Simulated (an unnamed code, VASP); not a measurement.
# TiSi in two plane-wave programs, part 3 of 3

One calculation is typed for both programs; each brings its own data sets. How far apart do they land? The cell is generated by rule, not measured, and may not be a known phase. The cell is taken from a series of runs on this material, whose earlier steps may have relaxed, scaled, displaced or heated it; both programs get it as it stands.

VASP 6.6.1 and the unnamed code.

So far: Starting point; the unnamed code: zone-centre phonons, PBEsol; VASP: zone-centre phonons, PBEsol.

## (3) VASP: zone-centre phonons, PBEsol (continued)

Level of this step: PBEsol; plane waves and PAW (Ti_sv, Si); invented cell (VASP).

Numbers of over 12 decimals in the logs are rounded to 6 here.

From OUTCAR (step 3):

```text
ion  position               nearest neighbor table
   1  0.333  0.667  0.250-   4 2.45   4 2.45   3 2.51   3 2.51   3 2.51
   2  0.667  0.333  0.750-   3 2.45   3 2.45   4 2.51   4 2.51   4 2.51
   3  0.667  0.333  0.250-   2 2.45   2 2.45   1 2.51   1 2.51   1 2.51
   4  0.333  0.667  0.750-   1 2.45   1 2.45   2 2.51   2 2.51   2 2.51

  LATTYP: Found a hexagonal cell.
 ALAT       =     4.3456968558
 C/A-ratio  =     1.1283293070

 Subroutine GETGRP returns: Found 24 space group operations
 (whereof 12 operations were pure point group operations)

The static configuration has the point symmetry D_3d.
 The point group associated with its full space group is D_6h.

 Found     95 irreducible k-points:

   k-points           NKPTS =     95   k-points in BZ     NKDIM =     95   number of bands    NBANDS=     22

   dimension x,y,z NGX =    32 NGY =   32 NGZ =   36
   dimension x,y,z NGXF=    64 NGYF=   64 NGZF=   72

   ENCUT  =  500.0 eV  36.75 Ry    6.06 a.u.   7.92  7.92  8.94*2*pi/ulx,y,z

   NELECT =      32.0000    total number of electrons

 k-points in reciprocal lattice and weights: Automatic mesh
   0.00000000  0.00000000  0.00000000       0.001
   0.08333333 -0.00000000  0.00000000       0.005
   0.16666667 -0.00000000  0.00000000       0.005
   0.25000000  0.00000000  0.00000000       0.005
   0.33333333 -0.00000000  0.00000000       0.005
   0.41666667  0.00000000  0.00000000       0.005
   0.50000000  0.00000000  0.00000000       0.003
   0.08333333  0.08333333  0.00000000       0.005
   0.16666667  0.08333333  0.00000000       0.010
[...]
0.33333333  0.25000000  0.50000000       0.010
   0.33333333  0.33333333  0.50000000       0.002

 average (electrostatic) potential at core
       1 -74.8355       2 -74.8355       3 -82.2053       4 -82.2053

  Total        0.0114071      0.0114071      0.0661337     -0.0000000     -0.0000000      0.0000000
  in kB        0.2278990      0.2278990      1.3212613     -0.0000000     -0.0000000      0.0000000
  external PRESSURE =       0.5923531 kB  Pullay stress =       0.0000000 kB

  energy-cutoff  :      500.00
  volume of cell :       80.19
      direct lattice vectors                 reciprocal lattice vectors
     4.345696856  0.000000000  0.000000000     0.230112692  0.132855624  0.000000000
    -2.172848428  3.763483874  0.000000000     0.000000000  0.265711249  0.000000000
     0.000000000  0.000000000  4.903377122     0.000000000  0.000000000  0.203941075

 POSITION                                       TOTAL-FORCE (eV/Angst)
 -----------------------------------------------------------------------------------
     -0.00000      2.50899      1.22584        -0.000000      0.000000      0.000000
      2.17285      1.25449      3.67753         0.000000     -0.000000      0.000000
      2.17285      1.25449      1.22584        -0.000000      0.000000      0.000000
     -0.00000      2.50899      3.67753         0.000000      0.000000      0.000000
 -----------------------------------------------------------------------------------
    total drift:                               -0.000000     -0.000000     -0.000000

 Eigenvectors and eigenvalues of the dynamical matrix
 ----------------------------------------------------

   1 f  =   13.371138 THz    84.013335 2PiTHz  446.013141 cm-1    55.298557 meV
             X         Y         Z           dx          dy          dz
     -0.000000  2.508989  1.225844    -0.000000   -0.000000   -0.422982
      2.172848  1.254495  3.677533    -0.000000   -0.000000    0.422982
      2.172848  1.254495  1.225844     0.000000    0.000000   -0.566645
     -0.000000  2.508989  3.677533     0.000000    0.000000    0.566645

   2 f  =   12.969096 THz    81.487233 2PiTHz  432.602478 cm-1    53.635847 meV
             X         Y         Z           dx          dy          dz
     -0.000000  2.508989  1.225844    -0.000000    0.000000    0.430762
      2.172848  1.254495  3.677533    -0.000000    0.000000    0.430762
      2.172848  1.254495  1.225844     0.000000   -0.000000   -0.560753
     -0.000000  2.508989  3.677533     0.000000   -0.000000   -0.560753

   3 f  =   10.791201 THz    67.803117 2PiTHz  359.955728 cm-1    44.628802 meV
             X         Y         Z           dx          dy          dz
     -0.000000  2.508989  1.225844    -0.430301   -0.000001   -0.000000
      2.172848  1.254495  3.677533    -0.430301   -0.000001    0.000000
      2.172848  1.254495  1.225844     0.561107    0.000002    0.000000
     -0.000000  2.508989  3.677533     0.561107    0.000002    0.000000

   4 f  =   10.791201 THz    67.803117 2PiTHz  359.955728 cm-1    44.628802 meV
             X         Y         Z           dx          dy          dz
     -0.000000  2.508989  1.225844     0.000001   -0.430301    0.000000
      2.172848  1.254495  3.677533     0.000001   -0.430301   -0.000000
      2.172848  1.254495  1.225844    -0.000002    0.561107    0.000000
     -0.000000  2.508989  3.677533    -0.000002    0.561107   -0.000000

   5 f  =   10.092058 THz    63.410268 2PiTHz  336.634807 cm-1    41.737378 meV
             X         Y         Z           dx          dy          dz
     -0.000000  2.508989  1.225844     0.416066   -0.000001   -0.000000
      2.172848  1.254495  3.677533    -0.416066    0.000001    0.000000
      2.172848  1.254495  1.225844    -0.571742    0.000002    0.000000
     -0.000000  2.508989  3.677533     0.571742   -0.000002    0.000000

   6 f  =   10.092058 THz    63.410268 2PiTHz  336.634807 cm-1    41.737378 meV
             X         Y         Z           dx          dy          dz
     -0.000000  2.508989  1.225844    -0.000001   -0.416066   -0.000000
      2.172848  1.254495  3.677533     0.000001    0.416066    0.000000
      2.172848  1.254495  1.225844     0.000002    0.571742    0.000000
     -0.000000  2.508989  3.677533    -0.000002   -0.571742    0.000000

   7 f  =    4.923965 THz    30.938184 2PiTHz  164.245792 cm-1    20.363874 meV
             X         Y         Z           dx          dy          dz
     -0.000000  2.508989  1.225844     0.571742   -0.000015    0.000000
      2.172848  1.254495  3.677533    -0.571742    0.000015   -0.000000
      2.172848  1.254495  1.225844     0.416066   -0.000011   -0.000000
     -0.000000  2.508989  3.677533    -0.416066    0.000011    0.000000

   8 f  =    4.923965 THz    30.938184 2PiTHz  164.245792 cm-1    20.363874 meV
             X         Y         Z           dx          dy          dz
     -0.000000  2.508989  1.225844    -0.000015   -0.571742   -0.000000
      2.172848  1.254495  3.677533     0.000015    0.571742   -0.000000
      2.172848  1.254495  1.225844    -0.000011   -0.416066   -0.000000
     -0.000000  2.508989  3.677533     0.000011    0.416066   -0.000000

   9 f  =    3.321079 THz    20.866956 2PiTHz  110.779279 cm-1    13.734874 meV
             X         Y         Z           dx          dy          dz
     -0.000000  2.508989  1.225844    -0.000000   -0.000000    0.566645
      2.172848  1.254495  3.677533    -0.000000   -0.000000   -0.566645
      2.172848  1.254495  1.225844    -0.000000   -0.000000   -0.422982
     -0.000000  2.508989  3.677533     0.000000   -0.000000    0.422982

  10 f/i=    0.006800 THz     0.042724 2PiTHz    0.226815 cm-1     0.028121 meV
             X         Y         Z           dx          dy          dz
     -0.000000  2.508989  1.225844    -0.168822   -0.535107    0.000000
      2.172848  1.254495  3.677533    -0.168822   -0.535107    0.000000
      2.172848  1.254495  1.225844    -0.129466   -0.410363    0.000000
     -0.000000  2.508989  3.677533    -0.129466   -0.410363    0.000000

  11 f/i=    0.006800 THz     0.042724 2PiTHz    0.226815 cm-1     0.028121 meV
             X         Y         Z           dx          dy          dz
     -0.000000  2.508989  1.225844    -0.535107    0.168822   -0.000000
      2.172848  1.254495  3.677533    -0.535107    0.168822   -0.000000
      2.172848  1.254495  1.225844    -0.410363    0.129466   -0.000000
     -0.000000  2.508989  3.677533    -0.410363    0.129466   -0.000000

  12 f/i=    0.018833 THz     0.118332 2PiTHz    0.628205 cm-1     0.077887 meV
             X         Y         Z           dx          dy          dz
     -0.000000  2.508989  1.225844     0.000000   -0.000000   -0.560753
      2.172848  1.254495  3.677533     0.000000   -0.000000   -0.560753
      2.172848  1.254495  1.225844     0.000000   -0.000000   -0.430762
     -0.000000  2.508989  3.677533     0.000000   -0.000000   -0.430762

 ELASTIC MODULI CONTR FROM IONIC RELAXATION (kBar)
 Direction    XX          YY          ZZ          XY          YZ          ZX
 --------------------------------------------------------------------------------
 XX        -620.8982    620.8982     -0.0000      0.0000     -0.0000      0.0000
 YY         620.8982   -620.8982      0.0000     -0.0000      0.0000      0.0000
 ZZ          -0.0000      0.0000     -0.0000      0.0000     -0.0000      0.0000
 XY           0.0000     -0.0000      0.0000   -620.8982     -0.0000      0.0000
 YZ          -0.0000      0.0000     -0.0000     -0.0000     -0.0000      0.0000
 ZX           0.0000      0.0000      0.0000      0.0000      0.0000      0.0000
 --------------------------------------------------------------------------------
```

## (4) Comparison

Known differences besides the potentials themselves: the cutoff is 420 eV in the unnamed code and 500 eV in VASP; the unnamed code makes its cores anew for this functional, VASP keeps those of its PBE data sets. Total energies have different zeros and are not compared.

Compared:

```csv
quantity,unnamed code,VASP,difference
optical mode 1 (cm⁻¹),114.8,110.8,+3.66 %
optical mode 2 to 3 (cm⁻¹),164.1,164.2,-0.11 %
optical mode 4 to 5 (cm⁻¹),335.1,336.6,-0.44 %
optical mode 6 to 7 (cm⁻¹),359.2,360.0,-0.20 %
optical mode 8 (cm⁻¹),430.6,432.6,-0.47 %
optical mode 9 (cm⁻¹),442.7,446.0,-0.74 %
```

Modes are paired by rising frequency, not by their patterns, so a pair may set unlike modes beside each other; they are those without the splitting of longitudinal modes.

## (5) What came out

* r.m.s. difference of the optical zone-centre modes, each program's sorted by frequency (zone-centre phonons, PBEsol): 2.0 cm⁻¹
* difference in optical mode 1 (zone-centre phonons, PBEsol): +3.7 %

In words: The r.m.s. difference of the optical zone-centre modes, each program's sorted by frequency is 2.0 cm⁻¹ (zone-centre phonons, PBEsol). Among the rows given in per cent, the largest difference of the zone-centre phonons, PBEsol pair is in optical mode 1, +3.7 %. How closely two codes agree says nothing of how well the functional describes the real material.

What the underlying runs cost (DFPT phonons, PBEsol, TiSi, 4 atoms, k-mesh 12×12×8), on shared hosts:

| program | cutoff | hardware | wall time |
| --- | --- | --- | --- |
| VASP | 500 eV | 2 MPI ranks of Intel Xeon Platinum 8488C (Sapphire Rapids) | not given |
| unnamed code | 420 eV | 4 threads of Arm Neoverse V2 | 35 s |

[Lines on the potential files, build, host, timing and source positions are cut from VASP's logs without a mark.]

[Logs are printed without paths, hosts, clocks, repeated set-up lines and the standing remarks that a program may print on its own settings, such as how far it seeks lower states.]

[Hosts, paths, dates, database ids (printed as entryN), source tags and the programs' standing remarks are cut or masked in the printed files.]

[VASP runs that did not converge can be left out without a line of their own.]
